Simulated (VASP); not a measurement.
# GeCl2: band edges, masses and strain, part 4 of 8

The runs below take GeCl2 at its given cell and follow the band edges through several levels. The cell is generated by rule, not measured, and may not be a known phase.

VASP 6.6.1, plane waves and PAW; the level of theory is named at each step.

So far, least gap on mesh and path (eV): step 3 (bands on a dense mesh, LDA) 1.71; step 5 (bands with spin-orbit coupling, LDA, spin-orbit coupling) 1.71.

The structure was built from a prototype and need not be the compound's stable phase.

**7. Dielectric tensor, Born charges and zone-centre modes**

This step: LDA; plane waves and PAW (Ge_d, Cl); invented cell (VASP 6.6.1).

Perturbation theory gives the screening, the Born charges and the zone-centre modes; it wants a tight threshold.

Input file INCAR:

```
SYSTEM = GeCl2
PREC = Accurate
ENCUT = 410
EDIFF = 1E-08
NELM = 100
ISMEAR = 0
SIGMA = 0.02
LREAL = .FALSE.
ALGO = Normal
GGA = CA
NBANDS = 20
LORBIT = 11
LWAVE = .FALSE.
LCHARG = .FALSE.
KPAR = 4
IBRION = 8
LEPSILON = .TRUE.
```

Input file POSCAR:

```
GeCl2
1.0
    0.0000000000      3.0502600000      3.0502600000
    3.0502600000      0.0000000000      3.0502600000
    3.0502600000      3.0502600000      0.0000000000
Ge Cl
1 2
Direct
    0.0000000000      0.0000000000      0.0000000000
    0.2500000000      0.2500000000      0.2500000000
    0.7500000000      0.7500000000      0.7500000000
```

Input file KPOINTS:

```
Automatic mesh
0
Gamma
12 12 12
0 0 0
```

The projector-augmented-wave data sets are Ge_d and Cl (LDA family, release 64).

On the command line:

```bash
> mpirun -np 4 vasp_std
```

Output:

```text
[... set-up lines as in an earlier step ...]
 entering main loop
       N       E                     dE             d eps       ncg     rms          rms(c)
DAV:   1     0.220955288904E+03    0.22096E+03   -0.12163E+04  3480   0.237E+03
DAV:   2     0.165023456221E+02   -0.20445E+03   -0.19417E+03  3284   0.587E+02
DAV:   3    -0.106774434409E+02   -0.27180E+02   -0.26751E+02  3352   0.128E+02
DAV:   4    -0.116958031567E+02   -0.10184E+01   -0.10165E+01  3380   0.274E+01
DAV:   5    -0.117222210394E+02   -0.26418E-01   -0.26414E-01  3576   0.467E+00    0.843E+00
DAV:   6    -0.114138477499E+02    0.30837E+00   -0.70901E-01  4200   0.612E+00    0.508E+00
DAV:   7    -0.113976392175E+02    0.16209E-01   -0.16722E-01  3440   0.225E+00    0.204E+00
DAV:   8    -0.113960127035E+02    0.16265E-02   -0.26714E-02  3844   0.174E+00    0.170E-01
DAV:   9    -0.113954502895E+02    0.56241E-03   -0.28681E-03  4536   0.635E-01    0.519E-02
DAV:  10    -0.113954706263E+02   -0.20337E-04   -0.14954E-04  3284   0.878E-02    0.311E-02
DAV:  11    -0.113954735069E+02   -0.28806E-05   -0.92338E-06  3244   0.277E-02    0.711E-03
DAV:  12    -0.113954733019E+02    0.20502E-06   -0.30351E-06  3592   0.289E-02    0.154E-03
DAV:  13    -0.113954733654E+02   -0.63547E-07   -0.34815E-07  4024   0.699E-03    0.109E-03
DAV:  14    -0.113954733537E+02    0.11761E-07   -0.10539E-07  3704   0.445E-03    0.210E-04
DAV:  15    -0.113954733541E+02   -0.40609E-09   -0.41432E-09  1892   0.644E-04
   1 F= -.11395473E+02 E0= -.11395473E+02  d E =-.510368E-18
 Linear response reoptimize wavefunctions to high precision
DAV:   1    -0.113954733541E+02   -0.27740E-10   -0.78909E-10  2032   0.331E-04
 Linear response G [H, r] |phi>, progress :
  Direction:   1
       N       E                     dE             d eps       ncg     rms
RMM:   1    -0.418702681711E+02   -0.41870E+02    0.12775E+03  3175   0.605E+02
RMM:   2    -0.795506853099E+02   -0.37680E+02   -0.62573E+01  6096   0.406E+01
RMM:   3    -0.800201239803E+02   -0.46944E+00   -0.19436E+00  6337   0.825E+00
RMM:   4    -0.800435747667E+02   -0.23451E-01   -0.14802E-01  6547   0.179E+00
RMM:   5    -0.800433481767E+02    0.22659E-03   -0.11983E-02  6528   0.436E-01
RMM:   6    -0.800434233645E+02   -0.75188E-04   -0.19306E-03  6683   0.106E-01
RMM:   7    -0.800433047725E+02    0.11859E-03    0.10553E-03  6671   0.292E-02
RMM:   8    -0.800432879169E+02    0.16856E-04    0.48578E-04  6798   0.106E-02
RMM:   9    -0.800433433968E+02   -0.55480E-04    0.55419E-06  6692   0.609E-03
RMM:  10    -0.800433122766E+02    0.31120E-04   -0.65901E-05  6629   0.495E-03
RMM:  11    -0.800433045975E+02    0.76791E-05   -0.22427E-05  6397   0.468E-03
RMM:  12    -0.800432933431E+02    0.11254E-04    0.17483E-04  6249   0.466E-03
RMM:  13    -0.800433552680E+02   -0.61925E-04   -0.48372E-04  6057   0.463E-03
 Linear response G [H, r] |phi>, progress :
  Direction:   2
       N       E                     dE             d eps       ncg     rms
RMM:   1    -0.403138696261E+02   -0.40314E+02    0.12242E+03  3179   0.591E+02
RMM:   2    -0.743765997013E+02   -0.34063E+02   -0.63842E+01  6161   0.403E+01
RMM:   3    -0.748811918790E+02   -0.50459E+00   -0.18149E+00  6383   0.782E+00
RMM:   4    -0.748999492101E+02   -0.18757E-01   -0.13188E-01  6592   0.170E+00
RMM:   5    -0.748994646709E+02    0.48454E-03   -0.82852E-03  6523   0.393E-01
RMM:   6    -0.748993191989E+02    0.14547E-03    0.76395E-04  6749   0.103E-01
RMM:   7    -0.748994957203E+02   -0.17652E-03    0.11371E-04  6664   0.291E-02
RMM:   8    -0.748994371773E+02    0.58543E-04    0.22474E-04  6726   0.109E-02
RMM:   9    -0.748994050783E+02    0.32099E-04    0.66780E-04  6648   0.643E-03
RMM:  10    -0.748994902992E+02   -0.85221E-04   -0.46222E-04  6479   0.526E-03
RMM:  11    -0.748993988698E+02    0.91429E-04    0.70204E-04  6360   0.506E-03
RMM:  12    -0.748993624806E+02    0.36389E-04    0.10642E-03  6121   0.500E-03
RMM:  13    -0.748993673876E+02   -0.49070E-05    0.65322E-04  5983   0.497E-03
 Linear response G [H, r] |phi>, progress :
  Direction:   3
       N       E                     dE             d eps       ncg     rms
RMM:   1    -0.415666330237E+02   -0.41567E+02    0.11598E+03  3196   0.584E+02
RMM:   2    -0.769995881084E+02   -0.35433E+02   -0.64432E+01  5973   0.399E+01
RMM:   3    -0.775599359195E+02   -0.56035E+00   -0.19272E+00  6252   0.800E+00
RMM:   4    -0.775677582529E+02   -0.78223E-02   -0.13251E-01  6425   0.169E+00
RMM:   5    -0.775678251975E+02   -0.66945E-04   -0.91724E-03  6550   0.425E-01
RMM:   6    -0.775678161106E+02    0.90869E-05   -0.19310E-05  6630   0.985E-02
RMM:   7    -0.775678667514E+02   -0.50641E-04    0.85258E-05  6707   0.276E-02
RMM:   8    -0.775678789045E+02   -0.12153E-04    0.28961E-04  6737   0.934E-03
RMM:   9    -0.775678766120E+02    0.22925E-05    0.23189E-04  6594   0.456E-03
RMM:  10    -0.775678743101E+02    0.23019E-05    0.10641E-04  6225   0.320E-03
RMM:  11    -0.775678790972E+02   -0.47871E-05   -0.15022E-04  5848   0.288E-03
RMM:  12    -0.775678788389E+02    0.25825E-06    0.15195E-05  5483   0.278E-03
RMM:  13    -0.775678767580E+02    0.20809E-05    0.48165E-06  5246   0.277E-03
RMM:  14    -0.775678775960E+02   -0.83798E-06    0.10026E-04  5114   0.276E-03
 Linear response to external field (no local field effect), progress :
  Direction:   1
       N       E                     dE             d eps       ncg     rms          rms(c)
RMM:   1    -0.192386370971E+00   -0.19239E+00    0.41655E+00  3335   0.191E+01
RMM:   2    -0.114063707718E+01   -0.94825E+00   -0.27791E-01  6164   0.221E+00
RMM:   3    -0.114350313861E+01   -0.28661E-02   -0.11868E-02  6078   0.474E-01
RMM:   4    -0.114363969619E+01   -0.13656E-03   -0.98807E-04  6067   0.110E-01
RMM:   5    -0.114365761175E+01   -0.17916E-04   -0.10989E-04  6209   0.300E-02
RMM:   6    -0.114365859725E+01   -0.98550E-06   -0.79536E-06  6080   0.648E-03
RMM:   7    -0.114365872943E+01   -0.13217E-06   -0.74798E-07  5788   0.188E-03
RMM:   8    -0.114365873844E+01   -0.90174E-08   -0.34933E-08  5044   0.532E-04
 change of polarisation eV/A/(eV/A) component  1 :     2.287     0.072     0.033
 dielectric tensor                  component  1 :     8.292     0.231     0.106
 Linear response to external field (no local field effect), progress :
  Direction:   2
       N       E                     dE             d eps       ncg     rms          rms(c)
RMM:   1    -0.178843863912E+00   -0.17884E+00    0.40018E+00  3316   0.193E+01
RMM:   2    -0.105524482134E+01   -0.87640E+00   -0.26698E-01  6179   0.219E+00
RMM:   3    -0.105781804128E+01   -0.25732E-02   -0.12352E-02  6091   0.480E-01
[...]
RMM:   2    -0.981146518732E+00   -0.77623E+00   -0.26133E-01  6015   0.210E+00
RMM:   3    -0.983851763139E+00   -0.27052E-02   -0.89195E-03  5966   0.417E-01
RMM:   4    -0.983961642561E+00   -0.10988E-03   -0.69562E-04  6027   0.903E-02
RMM:   5    -0.983975029217E+00   -0.13387E-04   -0.55618E-05  6144   0.210E-02
RMM:   6    -0.983975759158E+00   -0.72994E-06   -0.42411E-06  5969   0.481E-03
RMM:   7    -0.983975872640E+00   -0.11348E-06   -0.55268E-07  5592   0.133E-03
RMM:   8    -0.983975878728E+00   -0.60875E-08   -0.10378E-07  4733   0.426E-04
RMM:   9    -0.983975882558E+00   -0.38303E-08   -0.65769E-08  3657   0.207E-04
 change of polarisation eV/A/(eV/A) component  3 :     0.033    -0.066     1.968
 dielectric tensor                  component  3 :     0.106    -0.211     7.274
 Linear response to external field, progress :
  Direction:   1
       N       E                     dE             d eps       ncg     rms          rms(c)
RMM:   1    -0.192867455277E+00   -0.19287E+00    0.39007E+00  7639   0.189E+01
RMM:   2    -0.105902050163E+01   -0.86615E+00   -0.26860E-01 13848   0.216E+00    0.186E+00
RMM:   3    -0.975377158437E+00    0.83643E-01   -0.79012E-02 12907   0.153E+00    0.918E-01
RMM:   4    -0.983778316553E+00   -0.84012E-02   -0.74605E-02 14189   0.134E+00    0.232E-01
RMM:   5    -0.989585784573E+00   -0.58075E-02   -0.32598E-03 13956   0.346E-01    0.438E-02
RMM:   6    -0.991661184790E+00   -0.20754E-02   -0.34222E-04 13971   0.931E-02    0.140E-02
RMM:   7    -0.991850021137E+00   -0.18884E-03   -0.25002E-05 14206   0.241E-02    0.476E-03
RMM:   8    -0.991862693877E+00   -0.12673E-04   -0.14818E-06 13739   0.571E-03    0.118E-03
RMM:   9    -0.991857943983E+00    0.47499E-05   -0.26216E-07 14600   0.225E-03    0.479E-04
RMM:  10    -0.991852750626E+00    0.51934E-05   -0.84452E-07 14006   0.601E-04    0.118E-04
RMM:  11    -0.991853243509E+00   -0.49288E-06   -0.81661E-08 13399   0.273E-04    0.281E-05
RMM:  12    -0.991853237415E+00    0.60934E-08   -0.39936E-08  7862   0.127E-04    0.857E-06
 change of polarisation eV/A/(eV/A) component  1 :     1.883     0.032     0.002
 dielectric tensor                  component  1 :     7.004     0.101     0.008
 Linear response to external field, progress :
  Direction:   2
       N       E                     dE             d eps       ncg     rms          rms(c)
RMM:   1    -0.191638728534E+00   -0.19164E+00    0.39130E+00  7631   0.189E+01
RMM:   2    -0.105901464345E+01   -0.86738E+00   -0.26891E-01 13851   0.216E+00    0.186E+00
RMM:   3    -0.975378887267E+00    0.83636E-01   -0.79022E-02 12915   0.153E+00    0.918E-01
RMM:   4    -0.983782862764E+00   -0.84040E-02   -0.74678E-02 14189   0.134E+00    0.232E-01
RMM:   5    -0.989564867480E+00   -0.57820E-02   -0.32603E-03 13939   0.346E-01    0.435E-02
RMM:   6    -0.991661439289E+00   -0.20966E-02   -0.33951E-04 13966   0.931E-02    0.139E-02
RMM:   7    -0.991850671890E+00   -0.18923E-03   -0.25850E-05 14183   0.239E-02    0.473E-03
RMM:   8    -0.991862755209E+00   -0.12083E-04    0.65925E-08 13761   0.568E-03    0.117E-03
RMM:   9    -0.991857951468E+00    0.48037E-05    0.12911E-07 14571   0.222E-03    0.478E-04
RMM:  10    -0.991852958547E+00    0.49929E-05   -0.96580E-07 14041   0.601E-04    0.118E-04
RMM:  11    -0.991853365736E+00   -0.40719E-06    0.51975E-07 13408   0.271E-04    0.283E-05
RMM:  12    -0.991853329407E+00    0.36329E-07    0.19635E-07  7868   0.125E-04    0.843E-06
 change of polarisation eV/A/(eV/A) component  2 :     0.027     1.883    -0.003
 dielectric tensor                  component  2 :     0.085     7.004    -0.008
 Linear response to external field, progress :
  Direction:   3
       N       E                     dE             d eps       ncg     rms          rms(c)
RMM:   1    -0.191638904364E+00   -0.19164E+00    0.39130E+00  7631   0.189E+01
RMM:   2    -0.105901448725E+01   -0.86738E+00   -0.26893E-01 13849   0.216E+00    0.186E+00
RMM:   3    -0.975379270749E+00    0.83635E-01   -0.79023E-02 12916   0.153E+00    0.918E-01
RMM:   4    -0.983783472040E+00   -0.84042E-02   -0.74684E-02 14189   0.134E+00    0.232E-01
RMM:   5    -0.989563426210E+00   -0.57800E-02   -0.32601E-03 13936   0.346E-01    0.435E-02
RMM:   6    -0.991661499525E+00   -0.20981E-02   -0.33934E-04 13966   0.931E-02    0.139E-02
RMM:   7    -0.991850824830E+00   -0.18933E-03   -0.25863E-05 14172   0.239E-02    0.472E-03
RMM:   8    -0.991862860306E+00   -0.12035E-04    0.71931E-08 13759   0.568E-03    0.117E-03
RMM:   9    -0.991858020641E+00    0.48397E-05    0.24746E-07 14566   0.222E-03    0.478E-04
RMM:  10    -0.991853015805E+00    0.50048E-05   -0.11443E-06 14033   0.600E-04    0.118E-04
RMM:  11    -0.991853415212E+00   -0.39941E-06    0.49509E-07 13408   0.271E-04    0.283E-05
RMM:  12    -0.991853407637E+00    0.75752E-08    0.21490E-07  7864   0.125E-04    0.842E-06
 change of polarisation eV/A/(eV/A) component  3 :    -0.001     0.023     1.883
 dielectric tensor                  component  3 :    -0.003     0.072     7.004
 Linear response DOF=           2
 Linear response progress:
  Degree of freedom:   1/  2
       N       E                     dE             d eps       ncg     rms          rms(c)
RMM:   1    -0.192016882583E+00   -0.19202E+00    0.35341E+00  7504   0.397E+01
RMM:   2    -0.197394855547E+00   -0.53780E-02   -0.87667E-03 12106   0.655E-01    0.101E-01
RMM:   3    -0.197017909197E+00    0.37695E-03   -0.42119E-04 12719   0.164E-01    0.553E-02
RMM:   4    -0.196739441980E+00    0.27847E-03   -0.95084E-05 13437   0.723E-02    0.157E-02
RMM:   5    -0.196730657117E+00    0.87849E-05   -0.11484E-05 13883   0.236E-02    0.204E-03
RMM:   6    -0.196734145493E+00   -0.34884E-05   -0.44141E-06 14085   0.921E-03    0.600E-04
RMM:   7    -0.196736910405E+00   -0.27649E-05   -0.67459E-07 14223   0.401E-03    0.289E-04
RMM:   8    -0.196737388354E+00   -0.47795E-06   -0.17235E-07 14241   0.211E-03    0.100E-04
RMM:   9    -0.196738490288E+00   -0.11019E-05   -0.26793E-07 14407   0.112E-03    0.452E-05
RMM:  10    -0.196738792875E+00   -0.30259E-06   -0.90635E-08 14720   0.656E-04    0.127E-05
RMM:  11    -0.196738885341E+00   -0.92467E-07   -0.38741E-07 14685   0.411E-04    0.161E-05
RMM:  12    -0.196738848975E+00    0.36366E-07   -0.12513E-07 14719   0.272E-04    0.268E-05
RMM:  13    -0.196738873105E+00   -0.24130E-07   -0.14417E-07 14534   0.187E-04    0.286E-05
RMM:  14    -0.196738901631E+00   -0.28526E-07   -0.17609E-07 14560   0.135E-04    0.289E-05
RMM:  15    -0.196738931172E+00   -0.29542E-07   -0.14199E-07 14483   0.101E-04    0.269E-05
 first order change of Fermi-energy  -0.10310E-02
 force on displaced ion       1 direction 1 :  -1.413   0.000   0.000
 Born effective charge ion    1 direction 1 :   4.227   0.000   0.000
 Linear response progress:
  Degree of freedom:   2/  2
       N       E                     dE             d eps       ncg     rms          rms(c)
RMM:   1    -0.193954797380E+00   -0.19395E+00    0.21477E-03 24470   0.229E+00
RMM:   2    -0.191408802527E+00    0.25460E-02   -0.65013E-03 20411   0.472E-01    0.102E-01
RMM:   3    -0.191874275829E+00   -0.46547E-03   -0.20583E-04 22001   0.924E-02    0.491E-02
RMM:   4    -0.192272125662E+00   -0.39785E-03   -0.51824E-05 22032   0.386E-02    0.917E-03
RMM:   5    -0.192253715183E+00    0.18410E-04   -0.13645E-06 22363   0.850E-03    0.293E-03
RMM:   6    -0.192244898437E+00    0.88167E-05   -0.33897E-08 22255   0.255E-03    0.158E-03
RMM:   7    -0.192255736963E+00   -0.10839E-04   -0.12193E-07 22072   0.115E-03    0.449E-04
RMM:   8    -0.192252834332E+00    0.29026E-05    0.91832E-09 22686   0.330E-04    0.185E-04
RMM:   9    -0.192251886109E+00    0.94822E-06   -0.38896E-08 22628   0.185E-04    0.231E-05
RMM:  10    -0.192252070244E+00   -0.18414E-06   -0.10565E-07 22826   0.958E-05    0.117E-05
RMM:  11    -0.192252062541E+00    0.77025E-08    0.36623E-08 23603   0.761E-05    0.218E-06
 first order change of Fermi-energy  -0.34961E+00
 force on displaced ion       2 direction 1 :  -4.809   0.000   0.000
 Born effective charge ion    2 direction 1 :  -2.115   0.000   0.000
 Born effective charges drift removed
 Linear response finished
```

Elapsed: 6 min, on 4 MPI ranks of Intel Xeon Platinum 8488C (Sapphire Rapids), shared host; peak memory 2.5 GiB; 24 min of CPU time.

(Continued in part 5 of 8.)

[Lines on the potential files, build, host, timing and source positions are cut from VASP's logs without a mark.]

[Logs are printed without paths, hosts, clocks, repeated set-up lines and the standing remarks that a program may print on its own settings, such as how far it seeks lower states.]

[Hosts, paths, dates, database ids (printed as entryN), source tags and the programs' standing remarks are cut or masked in the printed files.]

[In band tables of VASP the shares of atoms and orbitals are scaled to a sum of 1 inside the atoms' spheres.]
